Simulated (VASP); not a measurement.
Set up this calculation in VASP 6.6.1, as the native input.

| Property | Result |
| --- | --- |
| Task | single point |
| Functional | LDA |
| Potentials or basis | VASP PAW LDA potentials, release 64 (C, O, H) |
| Cutoff | 400 eV |
| k mesh | 1 × 1 × 1 |
| Occupations | gaussian, width 0.01 eV |
| Spin | no spin polarisation |
| Further INCAR settings | ALGO = Normal; EDIFF = 1e-06; NBANDS = 23; ISYM = 0 |

The structure of C3OH6 lies in POSCAR:

```
H6C3O                                   
1.0
   14.7357819089      0.0000000000      0.0000000000
    0.0000000000     15.2357819089      0.0000000000
    0.0000000000      0.0000000000     15.7357819089
  C               O               H             
     3     1     6
Selective dynamics
Direct
     0.4932542829999988    0.4430135703999980    0.5451024154000024   F   F   F
     0.5252811783767233    0.4985238678584956    0.4696751405351109   T   T   T
     0.4850533606665612    0.5894220648381328    0.4702754903145103   T   T   T
     0.5262590614278678    0.6565918025601067    0.4532528421004972   T   T   T
     0.5197136958062734    0.3757640570987338    0.5410031287147937   T   T   T
     0.4186910626779892    0.4391108273289845    0.5466580382994126   T   T   T
     0.5159849120055587    0.4714283265174108    0.6057106980980117   T   T   T
     0.5995556512374510    0.5044974343340612    0.4662691730088051   T   T   T
     0.5026318578732494    0.4675719784195256    0.4097133657935995   T   T   T
     0.4112689210347137    0.5924187738328359    0.4881985787743499   T   T   T
```

The input as run:

INCAR

```
ALGO = Normal
EDIFF = 1E-6
ENCUT = 400
ISIF = 2
ISMEAR = 0
ISYM = 0
LASPH = T
LCHARG = F
LREAL = F
LWAVE = F
NBANDS = 23
NELM = 60
PREC = Accurate
SIGMA = 0.01
```

KPOINTS

```
k-points
0
Gamma
  1 1 1
```

Potentials or basis: VASP PAW LDA potentials, release 64 (C, O, H).

Launch:

```bash
$ cat potpaw_LDA.64/C/POTCAR potpaw_LDA.64/O/POTCAR potpaw_LDA.64/H/POTCAR > POTCAR
$ mpirun -np 4 vasp_gam > vasp.out
```

It gave:

The largest force is 0.793 eV/Å and the gap between the frontier levels is 3.62 eV.

Caveat: the standard files for N, O and F lose accuracy on very short bonds.

Wall time 34 s on 4 MPI ranks on Intel(R) Xeon(R) 6975P-C (Granite Rapids), with other jobs on the host, peak memory 0.46 GiB a rank.
